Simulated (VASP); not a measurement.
Output of a VASP run:

OSZICAR:
```
       N       E                     dE             d eps       ncg     rms          rms(c)
DAV:   1     0.365964146455E+01    0.36596E+01   -0.25363E+03   464   0.667E+02
DAV:   2    -0.919741295504E+01   -0.12857E+02   -0.12220E+02   672   0.608E+01
DAV:   3    -0.946740883809E+01   -0.27000E+00   -0.27000E+00   584   0.102E+01
DAV:   4    -0.946856865144E+01   -0.11598E-02   -0.11598E-02   768   0.745E-01
DAV:   5    -0.946856969690E+01   -0.10455E-05   -0.10454E-05   576   0.202E-02    0.349E+00
DAV:   6    -0.898137243305E+01    0.48720E+00   -0.12338E+00   488   0.461E+00    0.196E+00
DAV:   7    -0.891405734500E+01    0.67315E-01   -0.39169E-01   584   0.280E+00    0.914E-01
DAV:   8    -0.891386407289E+01    0.19327E-03   -0.10721E-02   520   0.767E-01    0.230E-01
DAV:   9    -0.891386065419E+01    0.34187E-05   -0.13343E-04   680   0.862E-02    0.156E-01
DAV:  10    -0.891394105202E+01   -0.80398E-04   -0.17439E-04   512   0.783E-02    0.569E-02
DAV:  11    -0.891393680788E+01    0.42441E-05   -0.61017E-06   584   0.135E-02    0.327E-02
DAV:  12    -0.891393519600E+01    0.16119E-05   -0.12800E-05   496   0.167E-02    0.459E-03
DAV:  13    -0.891393528687E+01   -0.90870E-07   -0.47605E-07   584   0.425E-03
   1 F= -.89139353E+01 E0= -.89139335E+01  d E =-.360924E-05
```

File OUTCAR:
```
------------------------ aborting loop because EDIFF is reached ----------------------------------------
  FORCE on cell =-STRESS in cart. coord.  units (eV):
  Direction    XX          YY          ZZ          XY          YZ          ZX
  --------------------------------------------------------------------------------------
  Total       -0.0066090     -0.0066090     -0.0066090     -0.0000000      0.0000000     -0.0000000
  in kB       -0.1646152     -0.1646152     -0.1646152     -0.0000000      0.0000000     -0.0000000
  external PRESSURE =      -0.1646152 kB  Pullay stress =       0.0000000 kB
  volume of cell :       64.32
      direct lattice vectors                 reciprocal lattice vectors
     0.000000000  3.180154445  3.180154445    -0.157225068  0.157225068  0.157225068
     3.180154445  0.000000000  3.180154445     0.157225068 -0.157225068  0.157225068
     3.180154445  3.180154445  0.000000000     0.157225068  0.157225068 -0.157225068
  FREE ENERGIE OF THE ION-ELECTRON SYSTEM (eV)
  ---------------------------------------------------
  free  energy   TOTEN  =        -8.9139352869 eV

  energy  without entropy=       -8.9139316776  energy(sigma->0) =       -8.91393348
```
(Selected blocks of OUTCAR.)

File POSCAR:
```
Mg2Si
1
    0.0000000000     3.1801544453     3.1801544453
    3.1801544453     0.0000000000     3.1801544453
    3.1801544453     3.1801544453     0.0000000000
Mg Si
2 1
Direct
  0.2500000000   0.2500000000   0.2500000000
  0.7500000000   0.7500000000   0.7500000000
  1.0000000000   0.0000000000   0.0000000000
```

Reconstruct the remaining input files.

Several could match; the one computed here: the input of the run itself, PBE GGA, plane waves, VASP's PBE PAW potentials (set 64).

### INCAR
```
LWAVE = F
ENCUT = 480   ! plane-wave cut-off (eV)
GGA = PE   ! PBE
LREAL = F   ! projection in real space or not
SIGMA = 0.05
ISMEAR = 0
ALGO = Normal   ! blocked Davidson
NELM = 100
ISIF = 2   ! forces and stress, cell fixed
EDIFF = 1E-7   ! SCF stop (eV)
SYSTEM = Mg2Si
PREC = Accurate
LCHARG = F
LASPH = T   ! aspherical one-centre terms
```

**KPOINTS**
```
Automatic mesh
0
Gamma
8 8 8
0 0 0
```

POTCAR, in this order: Mg Si (PBE.64 set). Program: vasp_std.

The compound is Mg2Si in the antifluorite structure. It was relaxed first.
